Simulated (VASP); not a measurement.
A convergence study with VASP on C (graphite): a few settings are varied, all else stays as given below, so the limit is that of these other settings. The cell's lengths are 1 % over those of the tabulated start and one atom is moved, so it is off equilibrium.

```
CELL_PARAMETERS angstrom
      1.24230    -2.15173     0.00000
      1.24230     2.15173     0.00000
      0.00000     0.00000     6.77710
ATOMIC_POSITIONS crystal
  C  0.00000 0.00000 0.25000
  C  0.00000 0.00000 0.75000
  C  0.33333 0.66667 0.25000
  C  0.69106 0.35772 0.75000
```

The numbers are results of LDA (Ceperley-Alder, Perdew-Zunger), VASP's LDA PAW potentials (set 64) (plane waves; VASP), not measurements. The last row used: ADDGRID = .TRUE., 600 eV cut-off, 16×16×5 Γ-centred mesh, first-order Methfessel-Paxton smearing of 0.10 eV, potentials C.

| setting | E (eV/atom) | pressure (GPa) | largest force (eV/Å) | plane waves |
|---|---|---|---|---|
| ADDGRID = unset, ENCUT = 300, PREC = Low | -10.1338 | -26.97 | 3.167 | 445 |
| ADDGRID = unset, ENCUT = 300, PREC = Normal | -10.1336 | -26.97 | 3.169 | 445 |
| ADDGRID = .TRUE., ENCUT = 300, PREC = Normal | -10.1336 | -26.97 | 3.169 | 445 |
| ADDGRID = unset, ENCUT = 300, PREC = Accurate | -10.1330 | -26.95 | 3.169 | 445 |
| ADDGRID = .TRUE., ENCUT = 300, PREC = Accurate | -10.1330 | -26.95 | 3.169 | 445 |
| ADDGRID = unset, ENCUT = 400, PREC = Low | -10.0836 | -13.39 | 3.058 | 667 |
| ADDGRID = unset, ENCUT = 400, PREC = Normal | -10.0833 | -13.39 | 3.061 | 667 |
| ADDGRID = .TRUE., ENCUT = 400, PREC = Normal | -10.0834 | -13.39 | 3.060 | 667 |
| ADDGRID = unset, ENCUT = 400, PREC = Accurate | -10.0824 | -13.43 | 3.061 | 667 |
| ADDGRID = .TRUE., ENCUT = 400, PREC = Accurate | ? | -13.43 | 3.061 | 667 |
| ADDGRID = unset, ENCUT = 500, PREC = Low | -10.0738 | -11.36 | 3.046 | 939 |
| ADDGRID = unset, ENCUT = 500, PREC = Normal | -10.0736 | -11.36 | 3.048 | 939 |
| ADDGRID = .TRUE., ENCUT = 500, PREC = Normal | -10.0736 | -11.36 | 3.048 | 939 |
| ADDGRID = unset, ENCUT = 500, PREC = Accurate | -10.0736 | -11.36 | 3.048 | 939 |
| ADDGRID = .TRUE., ENCUT = 500, PREC = Accurate | -10.0736 | -11.36 | 3.048 | 939 |
| ADDGRID = unset, ENCUT = 600, PREC = Low | ? | -11.88 | ? | 1238 |
| ADDGRID = unset, ENCUT = 600, PREC = Normal | -10.0766 | -11.88 | 3.051 | 1238 |
| ADDGRID = .TRUE., ENCUT = 600, PREC = Normal | -10.0766 | -11.88 | 3.051 | 1238 |
| ADDGRID = unset, ENCUT = 600, PREC = Accurate | -10.0766 | -11.88 | 3.051 | 1238 |
| ADDGRID = .TRUE., ENCUT = 600, PREC = Accurate | -10.0766 | -11.88 | 3.051 | 1238 |

### Question
What belongs in the gaps?

### Answer

- ADDGRID = unset, ENCUT = 600, PREC = Low, E (eV/atom): -10.0769
- ADDGRID = unset, ENCUT = 600, PREC = Low, largest force (eV/Å): 3.049
- ADDGRID = .TRUE., ENCUT = 400, PREC = Accurate, E (eV/atom): -10.0823

Left out are rungs that failed or repeat a setting and relaxations that didn't move; long series are thinned to 24 rows.

The compound is C in the graphite structure. The cell was not relaxed at this level, it is distorted from the ideal structure.
